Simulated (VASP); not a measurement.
OSZICAR of a VASP run on In$_{2}$O$_{3}$ (space group Ia-3):

File OSZICAR:
```
       N       E                     dE             d eps       ncg     rms          rms(c)
DAV:   1     0.556204127728E+04    0.55620E+04   -0.12504E+05  1688   0.201E+03
DAV:   2     0.118476955068E+04   -0.43773E+04   -0.42064E+04  1696   0.615E+02
DAV:   3    -0.928253633694E+02   -0.12776E+04   -0.11953E+04  1788   0.299E+02
DAV:   4    -0.269010013734E+03   -0.17618E+03   -0.17290E+03  2272   0.114E+02
DAV:   5    -0.273942061845E+03   -0.49320E+01   -0.48975E+01  2216   0.224E+01    0.412E+01
DAV:   6    -0.238824605959E+03    0.35117E+02   -0.14160E+02  2480   0.590E+01    0.336E+01
DAV:   7    -0.239126389692E+03   -0.30178E+00   -0.13367E+01  1912   0.103E+01    0.909E+00
DAV:   8    -0.238789703891E+03    0.33669E+00   -0.11541E+00  2480   0.330E+00    0.478E+00
DAV:   9    -0.238656750368E+03    0.13295E+00   -0.25509E-01  2504   0.294E+00    0.801E-01
DAV:  10    -0.238653770296E+03    0.29801E-02   -0.67195E-02  2264   0.139E+00    0.221E-01
DAV:  11    -0.238656361356E+03   -0.25911E-02   -0.87737E-03  2296   0.301E-01    0.158E-01
DAV:  12    -0.238656650172E+03   -0.28882E-03   -0.12103E-03  2648   0.151E-01    0.526E-02
DAV:  13    -0.238656654908E+03   -0.47359E-05   -0.11394E-04  2384   0.503E-02    0.211E-02
DAV:  14    -0.238656660299E+03   -0.53902E-05   -0.10517E-05  1992   0.289E-02    0.827E-03
DAV:  15    -0.238656662097E+03   -0.17989E-05   -0.43948E-06  1504   0.101E-02    0.550E-03
DAV:  16    -0.238656661229E+03    0.86862E-06   -0.16282E-06  1128   0.156E-02
   1 F= -.23865666E+03 E0= -.23872404E+03  d E =0.202124E+00
```

Question: Which electronic solver shows in the log?

Answer: It is blocked Davidson (ALGO = Normal, or the opening steps of other solvers). The INCAR had ALGO = Normal.

Question: Can the final energy be trusted as converged?

Answer: Only as far as self-consistency goes, which was reached. The smearing (Methfessel–Paxton, SIGMA = 0.272 eV) is too wide for this semiconductor: it leaves fractional occupations at the top of the valence band and an entropy term of 0.20 eV per cell (d E in the last line). A fixed-occupation or narrow Gaussian smearing run is needed for a sound energy. The run stopped with EDIFF = 1E-6, NELM = 100 (PBEsol GGA, plane waves, VASP's PBE PAW potentials (set 64)).

The structure was generated: In2O3 was put into an ordered model structure, a phase also known from measurement. The cell was not relaxed at this level.
